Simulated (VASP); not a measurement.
Write the native input for VASP 6.6.1 that does the following.

| Item | Value |
| --- | --- |
| Task | single point |
| Functional | PBEsol |
| Potentials or basis | VASP PAW PBE potentials, release 64 (Ti_sv, I) |
| Cutoff | 520 eV |
| k mesh | 6 × 6 × 3 |
| Occupations | fermi-dirac, width 0.1 eV |
| Spin | no spin polarisation |
| Dipole correction | no |
| Further INCAR settings | ALGO = Normal; EDIFF = 1e-06; NBANDS = 20 |

The structure of TiI2 lies in POSCAR:

```
TiI2
1.0
    3.7504519984      0.0000000000      0.0000000000
   -1.8752259992      3.2479867063      0.0000000000
    0.0000000000      0.0000000000      7.1481778629
Ti I
1 2
Direct
    0.0000000000      0.0000000000      0.0000000000
    0.3333333333      0.6666666667      0.2462784885
    0.6666666667      0.3333333333      0.7537215115
```

These files were run (other wordings do the same):

INCAR

```
SYSTEM = TiI2
ALGO = Normal ; EDIFF = 1E-6
ENCUT = 520 ; GGA = PS
ISIF = 2 ; ISMEAR = -1
LASPH = .True. ; LCHARG = .True.
LELF = .True. ; LREAL = .False.
LVHAR = .True. ; LWAVE = .False.
NBANDS = 20 ; NELM = 80
PREC = Accurate ; SIGMA = 0.1
```

KPOINTS

```
k-points
0
Gamma
  6 6 3
  0 0 0
```

Potentials or basis: VASP PAW PBE potentials, release 64 (Ti_sv, I).

Run with:

```bash
$ cat potpaw_PBE.64/Ti_sv/POTCAR potpaw_PBE.64/I/POTCAR > POTCAR
$ mpirun -np 1 vasp_std > vasp.out
```

It gave:

| Quantity | Value |
| --- | --- |
| Pressure | 0.1 GPa |
| Largest force | 0.008 eV/Å |
| Band gap on the k mesh | zero (bands 13 and 14 overlap by 0.65 eV) |

Caveat: the PAW data sets were made with another functional, which shifts forces and pressure a little; spin-orbit coupling is left out, which moves the levels of the heavy elements; this functional lacks dispersion, which binds layers or chains, so the pressure and a relaxed spacing across them are unreliable; semilocal functionals often make such compounds metallic where correlation or magnetic order opens a gap, which also shifts bond lengths.

Wall time 13 s on 1 thread of AMD EPYC 9R45 96-Core Processor (Zen 5), with other jobs on the host, peak memory 0.17 GiB.
